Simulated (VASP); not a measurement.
These are PBE GGA, VASP's PBE PAW potentials (set 64) (plane waves; VASP) values and carry that method's errors.

VASP input:

**INCAR**
```
! general
SYSTEM =Al, (111) planes slid
PREC   =Normal
ENCUT  =400
LREAL  =Auto
LASPH  =.TRUE.
SYMPREC=1E-4

! electronic loop
EDIFF  =1E-6
NELM   =100
NELMIN =4
ALGO   =Normal

! smearing
ISMEAR =1
SIGMA  =0.1

! functional
GGA    =PE

! output
LWAVE  =.FALSE.
LCHARG =.FALSE.
LORBIT =11
LVHAR  =.TRUE.
```

### POSCAR
```
Al, (111) planes slid
1
    2.8637820000     0.0000000000     0.0000000000
   -1.4318910000     2.4801080000     0.0000000000
   -0.7159460000    -0.4133510000    21.0444170000
Al
9
Direct
  0.0000330000   0.0000170000   0.0001000000
  0.7037370000   0.3518690000   0.1112110000
  0.4074410000   0.7037200000   0.2223220000
  0.1111440000   0.0555720000   0.3334330000
  0.8148480000   0.4074240000   0.4445440000
  0.5185520000   0.7592760000   0.5556560000
  0.2222560000   0.1111280000   0.6667670000
  0.9259590000   0.4629800000   0.7778780000
  0.6296630000   0.8148310000   0.8889890000
```

**KPOINTS**
```
Automatic mesh
0
Gamma
14 14 2
0 0 0
```

POTCAR, in this order: Al (PBE.64 set). Program: vasp_std. Read from the step before: WAVECAR.

Output of the run:

OSZICAR:
```
       N       E                     dE             d eps       ncg     rms          rms(c)
DAV:   1    -0.334717171649E+02   -0.33472E+02   -0.10987E-01  5086   0.134E+00    0.298E-01
DAV:   2    -0.337527959712E+02   -0.28108E+00   -0.31589E+00  5242   0.688E+00    0.127E+00
DAV:   3    -0.334507523731E+02    0.30204E+00   -0.18501E+00  5546   0.537E+00    0.550E-02
DAV:   4    -0.334557499819E+02   -0.49976E-02   -0.54436E-02  5086   0.631E-01    0.341E-02
DAV:   5    -0.334558900793E+02   -0.14010E-03   -0.31115E-03  4984   0.151E-01    0.218E-02
DAV:   6    -0.334558942597E+02   -0.41804E-05   -0.77613E-04  5064   0.648E-02    0.112E-02
DAV:   7    -0.334559023906E+02   -0.81308E-05   -0.12075E-04  5498   0.241E-02    0.871E-03
DAV:   8    -0.334559010827E+02    0.13079E-05   -0.32820E-05  4118   0.113E-02    0.585E-03
DAV:   9    -0.334558987518E+02    0.23309E-05   -0.10069E-05  4492   0.126E-02    0.263E-03
DAV:  10    -0.334558980675E+02    0.68426E-06   -0.31696E-07  3826   0.813E-03
   1 F= -.33455898E+02 E0= -.33456008E+02  d E =0.329087E-03
```

### OUTCAR
```
------------------------ aborting loop because EDIFF is reached ----------------------------------------
  FORCE on cell =-STRESS in cart. coord.  units (eV):
  Direction    XX          YY          ZZ          XY          YZ          ZX
  --------------------------------------------------------------------------------------
  Total       -0.1437109     -0.5406586      1.1928750      0.3437669      0.4853036      0.8405704
  in kB       -1.5404681     -5.7954379     12.7866883      3.6849124      5.2020755      9.0102580
  external PRESSURE =       1.8169274 kB  Pullay stress =       0.0000000 kB
  volume of cell :      149.47
      direct lattice vectors                 reciprocal lattice vectors
     2.863782000  0.000000000  0.000000000     0.349188590  0.201604124  0.015839519
    -1.431891000  2.480108000  0.000000000     0.000000000  0.403208247  0.007919751
    -0.715946000 -0.413351000 21.044417000     0.000000000  0.000000000  0.047518541
 POSITION                                       TOTAL-FORCE (eV/Angst)
 -----------------------------------------------------------------------------------
     -0.00000      0.00000      0.00210         0.440596      0.254378      0.904869
      1.43189      0.82670      2.34037        -0.001410     -0.000814     -0.011046
      0.00000      1.65340      4.67864        -0.014971     -0.008644      0.002601
     -0.00000     -0.00000      7.01690         0.002570      0.001484      0.003425
      1.43189      0.82670      9.35517         0.000000     -0.000000      0.000000
     -0.00000      1.65341     11.69346        -0.002570     -0.001484     -0.003425
      0.00000      0.00000     14.03172         0.014971      0.008644     -0.002601
      1.43189      0.82670     16.36999         0.001410      0.000814      0.011046
      0.00000      1.65340     18.70826        -0.440596     -0.254378     -0.904869
 -----------------------------------------------------------------------------------
    total drift:                                0.000190      0.000117     -0.000047
  FREE ENERGIE OF THE ION-ELECTRON SYSTEM (eV)
  ---------------------------------------------------
  free  energy   TOTEN  =       -33.4558980675 eV

  energy  without entropy=      -33.4562271543  energy(sigma->0) =      -33.45600776

 total charge

# of ion       s       p       d       tot
------------------------------------------
    1        0.442   0.346   0.000   0.788
    2        0.428   0.337   0.000   0.765
    3        0.427   0.338   0.000   0.765
    4        0.428   0.337   0.000   0.765
    5        0.428   0.337   0.000   0.765
    6        0.428   0.337   0.000   0.765
    7        0.427   0.338   0.000   0.765
    8        0.428   0.337   0.000   0.765
    9        0.442   0.346   0.000   0.788
--------------------------------------------------
tot          3.877   3.054   0.000   6.931
```
(Selected blocks of OUTCAR.)

The cell is a supercell, built from Al (fcc). VASP warned that the highest band is occupied, so more bands are needed.
